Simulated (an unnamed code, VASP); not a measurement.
## SnTeS in two plane-wave programs

Aim: how closely do two programs agree when they are given the same cell, functional and k mesh? The cell is taken from a series of runs on this material, whose earlier steps may have relaxed, scaled, displaced or heated it; both programs get it as it stands.

Program: the unnamed code. Level of theory: plane waves, with VASP 6.6.1 beside it; PBE. Results are calculated unless marked as measured.

## 1. The structure

The cell holds 3 atoms: 1 Sn, 1 S and 1 Te. Its edges and angles: a = 3.895 Å, b = 3.808 Å, c = 30.000 Å, α = 90.0°, β = 90.0°, γ = 120.8°. Vacuum lies along c.

Structure file:

```xyz
3
Lattice="3.8951 0.0000 0.0000 -1.9475 3.2721 0.0000 0.0000 0.0000 30.0000" Properties=species:S:1:pos:R:3
Sn    0.0000    0.0090   10.1328
S     0.0000    2.1962   11.5675
Te    1.9475    1.0669    8.1996
```

## 2. VASP: zone-centre phonons, PBE, pair 1

Second derivatives magnify differences that forces hide, and they need a tight electronic threshold.

Lines of VASP's logs that name or quote its potential files are left out.

INCAR

```
SYSTEM = SnTeS
PREC = Accurate
ENCUT = 500
EDIFF = 1E-08
NELM = 120
ISMEAR = 1
SIGMA = 0.2
LREAL = .FALSE.
ALGO = Normal
GGA = PE
NBANDS = 19
LORBIT = 11
LWAVE = .FALSE.
LCHARG = .FALSE.
ISIF = 2
IBRION = 8
LASPH = .TRUE.
GGA_COMPAT = .FALSE.
NELMDL = -8
KPAR = 2
```

POSCAR

```
SnTeS
1.0
    3.8950912418      0.0000000000      0.0000000000
   -1.9475456209      3.2720505264      0.0000000000
    0.0000000000      0.0000000000     30.0000000000
Sn S Te
1 1 1
Direct
    0.0013780253      0.0027560505      0.3377614883
    0.3355942168      0.6711884334      0.3855839574
    0.6630277581      0.3260555161      0.2733212209
```

KPOINTS

```
Automatic mesh
0
Gamma
12 12 1
0 0 0
```

PAW data sets: Sn_d, S and Te (PBE family, release 64).

On the command line:

```sh
> mpirun -np 2 vasp_std
```

Numbers of over 12 decimals in the logs are rounded to 6 here.

The program printed:

```text
[banner, memory and clock lines left out]
running    2 mpi-ranks, on    1 nodes
 distrk:  each k-point on    1 cores,    2 groups
 distr:  one band on    1 cores,    1 groups

 POSCAR found type information on POSCAR SnS Te
 POSCAR found :  3 types and       3 ions
 LDA part: xc-table for (Slater+PW92), standard interpolation
 POSCAR, INCAR and KPOINTS ok, starting setup
 FFT: planning ... GRIDC
 FFT: planning ... GRID_SOFT
 FFT: planning ... GRID
 WAVECAR not read
 entering main loop
       N       E                     dE             d eps       ncg     rms          rms(c)
DAV:   1     0.168762339662E+03    0.16876E+03   -0.10157E+04  1978   0.984E+02
DAV:   2     0.778468519959E+01   -0.16098E+03   -0.15723E+03  2138   0.213E+02
DAV:   3    -0.112549482985E+02   -0.19040E+02   -0.18910E+02  2200   0.838E+01
DAV:   4    -0.118261450490E+02   -0.57120E+00   -0.56949E+00  2331   0.170E+01
DAV:   5    -0.118396542831E+02   -0.13509E-01   -0.13508E-01  2515   0.250E+00
DAV:   6    -0.118397859093E+02   -0.13163E-03   -0.13162E-03  2334   0.227E-01
DAV:   7    -0.118397919148E+02   -0.60056E-05   -0.60059E-05  2572   0.432E-02
DAV:   8    -0.118397920018E+02   -0.86945E-07   -0.86987E-07  2340   0.534E-03    0.753E+00
DAV:   9    -0.115359374989E+02    0.30385E+00   -0.13128E+00  2204   0.793E+00    0.491E+00
DAV:  10    -0.115417415040E+02   -0.58040E-02   -0.69345E-01  1875   0.442E+00    0.168E+00
DAV:  11    -0.115216639468E+02    0.20078E-01   -0.22743E-01  1897   0.221E+00    0.439E-01
DAV:  12    -0.115199769530E+02    0.16870E-02   -0.11572E-02  2006   0.839E-01    0.359E-01
DAV:  13    -0.115198888956E+02    0.88057E-04   -0.36595E-03  2083   0.286E-01    0.208E-01
DAV:  14    -0.115198063735E+02    0.82522E-04   -0.21706E-03  2115   0.237E-01    0.103E-01
[...]
DAV:  30    -0.115200019760E+02   -0.66751E-06   -0.49243E-09  1635   0.279E-04    0.175E-03
DAV:  31    -0.115200022045E+02   -0.22849E-06   -0.31403E-09  1824   0.284E-04    0.156E-03
DAV:  32    -0.115200023018E+02   -0.97285E-07   -0.52430E-10  1687   0.149E-04    0.130E-03
DAV:  33    -0.115200024440E+02   -0.14221E-06   -0.27479E-09  1753   0.247E-04    0.614E-04
DAV:  34    -0.115200025275E+02   -0.83514E-07   -0.17520E-09  1699   0.223E-04    0.182E-04
DAV:  35    -0.115200025542E+02   -0.26771E-07   -0.38043E-10  1770   0.153E-04    0.112E-04
DAV:  36    -0.115200025672E+02   -0.12991E-07    0.10638E-10  1518   0.979E-05    0.194E-04
DAV:  37    -0.115200025737E+02   -0.64670E-08    0.29309E-10  1426   0.588E-05
   1 F= -.11520003E+02 E0= -.11520136E+02  d E =0.399440E-03
 Linear response reoptimize wavefunctions to high precision
DAV:   1    -0.115200025786E+02   -0.49358E-08    0.34201E-10  1610   0.387E-05
DAV:   2    -0.115200025786E+02   -0.18190E-11    0.36170E-10  1324   0.195E-05
 Linear response DOF=           9
 Linear response progress:
  Degree of freedom:   1/  9
       N       E                     dE             d eps       ncg     rms          rms(c)
RMM:   1    -0.208715264158E+00   -0.20872E+00    0.69613E-01  3318   0.131E+01
RMM:   2    -0.214258612051E+00   -0.55433E-02   -0.14601E-02  5105   0.922E-01    0.881E-02
RMM:   3    -0.214168486017E+00    0.90126E-04   -0.11945E-03  5598   0.248E-01    0.479E-02
RMM:   4    -0.213922428407E+00    0.24606E-03   -0.15899E-04  5692   0.812E-02    0.199E-02
RMM:   5    -0.213813153744E+00    0.10927E-03   -0.14452E-05  5671   0.327E-02    0.539E-03
RMM:   6    -0.213819182961E+00   -0.60292E-05   -0.66627E-06  6321   0.124E-02    0.242E-03
RMM:   7    -0.213825689326E+00   -0.65064E-05   -0.52253E-07  6229   0.487E-03    0.655E-04
[...]
RMM:  17    -0.239758399575E+00   -0.56604E-07    0.55191E-09  3425   0.300E-05    0.433E-06
RMM:  18    -0.239758371480E+00    0.28095E-07    0.13805E-08  3470   0.180E-05    0.160E-06
RMM:  19    -0.239758388626E+00   -0.17146E-07    0.55764E-09  3328   0.136E-05    0.101E-06
RMM:  20    -0.239758381581E+00    0.70450E-08    0.54087E-09  3234   0.916E-06    0.543E-07
 first order change of Fermi-energy   0.13138E+01
 force on displaced ion       1 direction 3 :   0.000  -0.428 -10.962
 Linear response progress:
  Degree of freedom:   4/  9
       N       E                     dE             d eps       ncg     rms          rms(c)
RMM:   1    -0.103252376841E+00   -0.10325E+00    0.36344E-02  6565   0.181E+00
RMM:   2    -0.101918352720E+00    0.13340E-02   -0.38091E-03  5111   0.359E-01    0.118E-01
RMM:   3    -0.102230143488E+00   -0.31179E-03   -0.29989E-04  5366   0.107E-01    0.545E-02
RMM:   4    -0.102552968724E+00   -0.32283E-03   -0.80248E-05  5533   0.496E-02    0.130E-02
RMM:   5    -0.102605740348E+00   -0.52772E-04   -0.64584E-06  5785   0.153E-02    0.584E-03
RMM:   6    -0.102593074591E+00    0.12666E-04   -0.64004E-07  5867   0.475E-03    0.271E-03
RMM:   7    -0.102604957924E+00   -0.11883E-04   -0.52525E-08  5597   0.202E-03    0.136E-04
RMM:   8    -0.102603997971E+00    0.95995E-06    0.12458E-06  6203   0.560E-04    0.893E-05
RMM:   9    -0.102603419920E+00    0.57805E-06    0.62287E-07  6024   0.184E-04    0.442E-05
RMM:  10    -0.102603525842E+00   -0.10592E-06   -0.58333E-07  5771   0.892E-05    0.270E-05
RMM:  11    -0.102603744672E+00   -0.21883E-06    0.62136E-08  6185   0.375E-05    0.160E-05
[...]
first order change of Fermi-energy  -0.40850E-02
 force on displaced ion       2 direction 2 :   0.000  -2.873  -0.297
 Linear response progress:
  Degree of freedom:   6/  9
       N       E                     dE             d eps       ncg     rms          rms(c)
RMM:   1    -0.138102218085E+00   -0.13810E+00    0.34933E-02  3805   0.187E+00
RMM:   2    -0.136001372848E+00    0.21008E-02   -0.37936E-03  3110   0.328E-01    0.137E-01
RMM:   3    -0.135791941446E+00    0.20943E-03   -0.36356E-04  3187   0.113E-01    0.701E-02
RMM:   4    -0.135797927198E+00   -0.59858E-05   -0.13051E-04  2991   0.601E-02    0.452E-02
RMM:   5    -0.135793694445E+00    0.42328E-05   -0.34166E-05  3236   0.333E-02    0.151E-02
RMM:   6    -0.135778169231E+00    0.15525E-04   -0.34377E-06  3333   0.115E-02    0.430E-03
RMM:   7    -0.135771986768E+00    0.61825E-05   -0.76557E-07  3184   0.458E-03    0.135E-03
RMM:   8    -0.135774478978E+00   -0.24922E-05   -0.92341E-08  3263   0.175E-03    0.667E-04
RMM:   9    -0.135775887032E+00   -0.14081E-05    0.42456E-08  3282   0.699E-04    0.224E-04
RMM:  10    -0.135775779352E+00    0.10768E-06    0.35428E-07  3288   0.409E-04    0.114E-04
RMM:  11    -0.135775877436E+00   -0.98084E-07    0.14684E-08  3431   0.204E-04    0.552E-05
RMM:  12    -0.135776717119E+00   -0.83968E-06    0.20298E-08  3275   0.356E-04    0.502E-05
RMM:  13    -0.135776818448E+00   -0.10133E-06   -0.14012E-07  3286   0.988E-05    0.252E-05
RMM:  14    -0.135777111509E+00   -0.29306E-06   -0.13058E-08  3319   0.125E-04    0.958E-06
RMM:  15    -0.135777130497E+00   -0.18988E-07    0.15233E-07  3516   0.352E-05    0.102E-05
RMM:  16    -0.135777175200E+00   -0.44703E-07   -0.18474E-08  3376   0.376E-05    0.432E-06
RMM:  17    -0.135777194144E+00   -0.18944E-07    0.23524E-09  3472   0.174E-05    0.366E-06
RMM:  18    -0.135777192444E+00    0.17000E-08   -0.88439E-09  3376   0.127E-05    0.143E-06
 first order change of Fermi-energy  -0.67262E+00
 force on displaced ion       2 direction 3 :   0.000  -0.302  -8.171
 Linear response progress:
  Degree of freedom:   7/  9
       N       E                     dE             d eps       ncg     rms          rms(c)
RMM:   1    -0.422401935226E-01   -0.42240E-01    0.22775E-02  6348   0.869E-01
RMM:   2    -0.419834799375E-01    0.25671E-03   -0.17703E-03  4990   0.226E-01    0.542E-02
RMM:   3    -0.420927141025E-01   -0.10923E-03   -0.11998E-04  5534   0.667E-02    0.353E-02
RMM:   4    -0.422067323546E-01   -0.11402E-03   -0.18708E-05  5590   0.285E-02    0.855E-03
RMM:   5    -0.422365309406E-01   -0.29799E-04   -0.13705E-06  5984   0.815E-03    0.261E-03
RMM:   6    -0.422363666276E-01    0.16431E-06   -0.16764E-07  5602   0.313E-03    0.355E-04
RMM:   7    -0.422365944397E-01   -0.22781E-06   -0.65557E-08  6014   0.803E-04    0.217E-04
RMM:   8    -0.422372328638E-01   -0.63842E-06    0.13605E-07  5707   0.334E-04    0.273E-05
RMM:   9    -0.422372527496E-01   -0.19886E-07    0.17441E-07  6342   0.106E-04    0.192E-05
RMM:  10    -0.422372164880E-01    0.36262E-07    0.31301E-08  5919   0.323E-05    0.596E-06
RMM:  11    -0.422372287092E-01   -0.12221E-07    0.20722E-09  6470   0.131E-05    0.207E-06
RMM:  12    -0.422372394185E-01   -0.10709E-07   -0.42198E-09  5765   0.449E-06    0.109E-06
RMM:  13    -0.422372440366E-01   -0.46180E-08   -0.40778E-09  4520   0.265E-06    0.333E-07
 first order change of Fermi-energy  -0.12542E-03
 force on displaced ion       3 direction 1 :  -1.770   0.000  -0.001
 Linear response progress:
  Degree of freedom:   8/  9
       N       E                     dE             d eps       ncg     rms          rms(c)
RMM:   1    -0.416126675357E-01   -0.41613E-01    0.20408E-02  3676   0.853E-01
RMM:   2    -0.412884916172E-01    0.32418E-03   -0.16707E-03  2907   0.220E-01    0.524E-02
RMM:   3    -0.413891935093E-01   -0.10070E-03   -0.10755E-04  3232   0.638E-02    0.334E-02
RMM:   4    -0.414958929705E-01   -0.10670E-03   -0.17732E-05  3250   0.278E-02    0.757E-03
RMM:   5    -0.415193357531E-01   -0.23443E-04   -0.12192E-06  3480   0.781E-03    0.263E-03
RMM:   6    -0.415188272252E-01    0.50853E-06   -0.19254E-07  3252   0.262E-03    0.102E-03
RMM:   7    -0.415187071347E-01    0.12009E-06   -0.22629E-07  3288   0.122E-03    0.254E-04
RMM:   8    -0.415190220935E-01   -0.31496E-06   -0.23801E-07  3346   0.371E-04    0.129E-04
RMM:   9    -0.415193829449E-01   -0.36085E-06    0.10668E-07  3380   0.197E-04    0.237E-05
RMM:  10    -0.415193608580E-01    0.22087E-07    0.11274E-07  3634   0.577E-05    0.130E-05
RMM:  11    -0.415193552059E-01    0.56521E-08   -0.23431E-08  3401   0.269E-05    0.563E-06
 first order change of Fermi-energy   0.17233E-02
 force on displaced ion       3 direction 2 :  -0.000  -1.680  -0.026
 Linear response progress:
  Degree of freedom:   9/  9
       N       E                     dE             d eps       ncg     rms          rms(c)
RMM:   1    -0.783783098144E-01   -0.78378E-01    0.42118E-02  3737   0.102E+00
RMM:   2    -0.778822346696E-01    0.49608E-03   -0.19023E-03  3084   0.220E-01    0.917E-02
RMM:   3    -0.778099383557E-01    0.72296E-04   -0.16650E-04  3046   0.734E-02    0.640E-02
RMM:   4    -0.779291181483E-01   -0.11918E-03   -0.53098E-05  2997   0.401E-02    0.306E-02
RMM:   5    -0.779068564264E-01    0.22262E-04   -0.10966E-05  3207   0.194E-02    0.121E-02
RMM:   6    -0.779045027331E-01    0.23537E-05   -0.11682E-06  3014   0.721E-03    0.773E-03
RMM:   7    -0.778987437950E-01    0.57589E-05   -0.42204E-07  3234   0.407E-03    0.151E-03
RMM:   8    -0.779014962822E-01   -0.27525E-05   -0.20190E-08  3194   0.139E-03    0.522E-04
RMM:   9    -0.779032882035E-01   -0.17919E-05    0.44733E-08  3174   0.667E-04    0.157E-04
RMM:  10    -0.779039078739E-01   -0.61967E-06    0.29114E-08  3466   0.279E-04    0.741E-05
RMM:  11    -0.779045273660E-01   -0.61949E-06   -0.99735E-08  3054   0.309E-04    0.613E-05
RMM:  12    -0.779047263805E-01   -0.19901E-06   -0.27695E-07  3415   0.147E-04    0.290E-05
RMM:  13    -0.779051058297E-01   -0.37945E-06   -0.99074E-08  3246   0.149E-04    0.206E-05
RMM:  14    -0.779051557063E-01   -0.49877E-07   -0.15486E-08  3390   0.467E-05    0.141E-05
RMM:  15    -0.779051991892E-01   -0.43483E-07    0.12437E-08  3311   0.434E-05    0.999E-06
RMM:  16    -0.779051982337E-01    0.95553E-09    0.27786E-08  3285   0.327E-05    0.840E-06
 first order change of Fermi-energy  -0.64205E+00
 force on displaced ion       3 direction 3 :   0.000  -0.025  -4.771
 Linear response finished
```

From OUTCAR (step 2):

```text
ion  position               nearest neighbor table
   1  0.001  0.003  0.338-   2 2.62   2 2.65   2 2.65   3 2.94   3 2.94   3 2.94
   2  0.336  0.671  0.386-   1 2.62   1 2.65   1 2.65
   3  0.663  0.326  0.273-   1 2.94   1 2.94   1 2.94

  LATTYP: Found a base centered orthorhombic cell.
 ALAT       =     3.8950912418
 B/A-ratio  =     1.6800892833
 C/A-ratio  =     7.7020018628

 Subroutine GETGRP returns: Found  2 space group operations
 (whereof  2 operations were pure point group operations)

The static configuration has the point symmetry C_1h.

 Found     43 irreducible k-points:

   k-points           NKPTS =     43   k-points in BZ     NKDIM =     43   number of bands    NBANDS=     19

   dimension x,y,z NGX =    28 NGY =   28 NGZ =  224
   dimension x,y,z NGXF=    56 NGYF=   56 NGZF=  448

   ENCUT  =  500.0 eV  36.75 Ry    6.06 a.u.   7.10  6.94 54.70*2*pi/ulx,y,z

   NELECT =      26.0000    total number of electrons

 k-points in reciprocal lattice and weights: Automatic mesh
   0.00000000  0.00000000  0.00000000       0.007
   0.08333333 -0.00000000  0.00000000       0.028
   0.16666667  0.00000000  0.00000000       0.028
   0.25000000 -0.00000000  0.00000000       0.028
   0.33333333  0.00000000  0.00000000       0.028
   0.41666667 -0.00000000  0.00000000       0.028
   0.50000000 -0.00000000  0.00000000       0.014
   0.00000000  0.08333333  0.00000000       0.014
   0.08333333  0.08333333  0.00000000       0.028
[...]
0.16666667  0.41666667  0.00000000       0.014
   0.00000000  0.50000000  0.00000000       0.007

 average (electrostatic) potential at core
       1-110.1913       2 -94.4150       3 -96.9173

  Total        0.5536247      0.9751597     -0.0003546      0.0000000     -0.0020300      0.0000000
  in kB        2.3198887      4.0862734     -0.0014858      0.0000000     -0.0085066      0.0000000
  external PRESSURE =       2.1348921 kB  Pullay stress =       0.0000000 kB

  energy-cutoff  :      500.00
  volume of cell :      382.35
      direct lattice vectors                 reciprocal lattice vectors
     3.895091242  0.000000000  0.000000000     0.256733395  0.152809376  0.000000000
    -1.947545621  3.272050526  0.000000000     0.000000000  0.305618753  0.000000000
     0.000000000  0.000000000 30.000000000     0.000000000  0.000000000  0.033333333

 POSITION                                       TOTAL-FORCE (eV/Angst)
 -----------------------------------------------------------------------------------
      0.00000      0.00902     10.13284         0.000000      0.001333     -0.000384
      0.00000      2.19616     11.56752        -0.000000     -0.001299      0.005958
      1.94755      1.06687      8.19964        -0.000000     -0.000033     -0.005574
 -----------------------------------------------------------------------------------
    total drift:                                0.000000     -0.000540     -0.001035

 Eigenvectors and eigenvalues of the dynamical matrix
 ----------------------------------------------------

   1 f  =    8.793877 THz    55.253560 2PiTHz  293.332167 cm-1    36.368537 meV
             X         Y         Z           dx          dy          dz
      0.000000  0.009018 10.132845    -0.000000   -0.028298   -0.462508
      0.000000  2.196162 11.567519    -0.000000    0.055206    0.884435
      1.947546  1.066870  8.199637     0.000000   -0.000773    0.003623

   2 f  =    5.191056 THz    32.616368 2PiTHz  173.154997 cm-1    21.468474 meV
             X         Y         Z           dx          dy          dz
      0.000000  0.009018 10.132845     0.000000    0.460161    0.010745
      0.000000  2.196162 11.567519     0.000000   -0.883267    0.075668
      1.947546  1.066870  8.199637    -0.000000   -0.000893   -0.047433

   3 f  =    4.845656 THz    30.446155 2PiTHz  161.633688 cm-1    20.040014 meV
             X         Y         Z           dx          dy          dz
      0.000000  0.009018 10.132845    -0.434759   -0.000000   -0.000000
      0.000000  2.196162 11.567519     0.899873   -0.000000    0.000000
      1.947546  1.066870  8.199637    -0.034825   -0.000000    0.000000

   4 f  =    4.099074 THz    25.755240 2PiTHz  136.730381 cm-1    16.952399 meV
             X         Y         Z           dx          dy          dz
      0.000000  0.009018 10.132845     0.000000    0.024849   -0.598709
      0.000000  2.196162 11.567519     0.000000   -0.060501   -0.311523
      1.947546  1.066870  8.199637    -0.000000    0.006403    0.734971

   5 f  =    2.504502 THz    15.736249 2PiTHz   83.541189 cm-1    10.357783 meV
             X         Y         Z           dx          dy          dz
      0.000000  0.009018 10.132845     0.624131   -0.000000    0.000000
      0.000000  2.196162 11.567519     0.273211   -0.000000   -0.000000
      1.947546  1.066870  8.199637    -0.731995    0.000000   -0.000000

   6 f  =    2.435888 THz    15.305136 2PiTHz   81.252481 cm-1    10.074019 meV
             X         Y         Z           dx          dy          dz
      0.000000  0.009018 10.132845     0.000000    0.600105   -0.004177
      0.000000  2.196162 11.567519     0.000000    0.312680   -0.003174
      1.947546  1.066870  8.199637    -0.000000   -0.736225    0.007117

   7 f/i=    0.001972 THz     0.012392 2PiTHz    0.065789 cm-1     0.008157 meV
             X         Y         Z           dx          dy          dz
      0.000000  0.009018 10.132845    -0.000000   -0.634701   -0.153654
      0.000000  2.196162 11.567519    -0.000000   -0.330177   -0.079973
      1.947546  1.066870  8.199637    -0.000000   -0.657901   -0.159053

   8 f/i=    0.007726 THz     0.048546 2PiTHz    0.257725 cm-1     0.031954 meV
             X         Y         Z           dx          dy          dz
      0.000000  0.009018 10.132845     0.000000    0.154475   -0.635525
      0.000000  2.196162 11.567519     0.000000    0.079661   -0.329541
      1.947546  1.066870  8.199637     0.000000    0.158418   -0.657424

   9 f/i=    0.015496 THz     0.097366 2PiTHz    0.516900 cm-1     0.064087 meV
             X         Y         Z           dx          dy          dz
      0.000000  0.009018 10.132845     0.649188   -0.000000   -0.000000
      0.000000  2.196162 11.567519     0.339976   -0.000000   -0.000000
      1.947546  1.066870  8.199637     0.680420   -0.000000   -0.000000

 ELASTIC MODULI CONTR FROM IONIC RELAXATION (kBar)
 Direction    XX          YY          ZZ          XY          YZ          ZX
 --------------------------------------------------------------------------------
 XX         -58.0161    -33.6041    -87.2521      0.0000     10.6636     -0.0000
 YY         -33.6041    -52.8638    -78.6092      0.0000    -16.0184     -0.0000
 ZZ         -87.2521    -78.6092   -166.2842      0.0000     -1.9053     -0.0000
 XY           0.0000      0.0000      0.0000     -6.3037     -0.0000      3.5771
 YZ          10.6636    -16.0184     -1.9053     -0.0000    -23.4599      0.0000
 ZX          -0.0000     -0.0000     -0.0000      3.5771      0.0000    -73.6020
 --------------------------------------------------------------------------------
```

Energies printed during the response cycles are not total energies of the cell.

(Continued in part 2 of 2.)

[Lines on the potential files, build, host, timing and source positions are cut from VASP's logs without a mark.]

[Logs are printed without paths, hosts, clocks, repeated set-up lines and the standing remarks that a program may print on its own settings, such as how far it seeks lower states.]

[Hosts, paths, dates, database ids (printed as entryN), source tags and the programs' standing remarks are cut or masked in the printed files.]

[VASP runs that did not converge can be left out without a line of their own.]
